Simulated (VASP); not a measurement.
```
In
1.0
   -1.64309     1.64309     2.53342
    1.64309    -1.64309     2.53342
    1.64309     1.64309    -2.53342
In
1
Cartesian
  0.00000   0.00000   5.06684
```

All values below come from PBE GGA, VASP's PBE PAW potentials (set 64) (plane waves; VASP). Numerical set-up: 480 eV cut-off, 14×14×14 Γ-centred mesh, first-order Methfessel-Paxton smearing of 0.10 eV, potentials In_d.

Unless said otherwise, spin-orbit coupling is left out, though it shifts the bands of the heavy elements here.

Each row applies one change to this cell, which was relaxed at other settings and keeps the small stress of the first row; at a fixed cut-off the stress holds a Pulay part, so it need not integrate to ΔE exactly. Stress is in GPa, positive when the cell is compressed.

| change | ΔE (meV/atom) | σxx | σyy | σzz | largest shear component, with its sign (GPa) | largest force (eV/Å) |
|---|---|---|---|---|---|---|
| none | 0.0 | 0.05 | 0.05 | 0.08 | 0.00 | 0.000 |
| biaxial strain of -4.0 % in the xy plane | [?] | [?] | [?] | [?] | [?] | [?] |
| biaxial strain of -1.5 % in the xy plane | [?] | [?] | [?] | [?] | [?] | [?] |
| isotropic strain of -1.5 % | 7.4 | 1.93 | 1.93 | 1.87 | 0.00 | 0.000 |
| isotropic strain of +2.0 % | 9.1 | -1.83 | -1.83 | -1.68 | 0.00 | 0.000 |
| biaxial strain of -3.0 % in the yz plane | 14.6 | 2.34 | 3.10 | 2.74 | 0.00 | 0.000 |
| uniaxial strain of -2.0 % along x | 2.9 | 1.58 | 0.49 | 0.57 | 0.00 | 0.000 |

Q: What belongs in the gaps?

A: 
- biaxial strain of -1.5 % in the xy plane, ΔE (meV/atom): 3.8
- biaxial strain of -1.5 % in the xy plane, σxx: 1.44
- biaxial strain of -1.5 % in the xy plane, σyy: 1.44
- biaxial strain of -1.5 % in the xy plane, σzz: 1.01
- biaxial strain of -1.5 % in the xy plane, largest shear component, with its sign (GPa): 0.00
- biaxial strain of -1.5 % in the xy plane, largest force (eV/Å): 0.000
- biaxial strain of -4.0 % in the xy plane, ΔE (meV/atom): 28.0
- biaxial strain of -4.0 % in the xy plane, σxx: 4.52
- biaxial strain of -4.0 % in the xy plane, σyy: 4.52
- biaxial strain of -4.0 % in the xy plane, σzz: 2.76
- biaxial strain of -4.0 % in the xy plane, largest shear component, with its sign (GPa): 0.00
- biaxial strain of -4.0 % in the xy plane, largest force (eV/Å): 0.000

Failed runs are left out, and for metals the shear rows, which the mesh's noise covers. The differences between σxx, σyy and σzz also depend on the mesh, whose convergence wasn't tested here, so they are rough and shouldn't be used for elastic constants.

The compound is In in the bct structure.
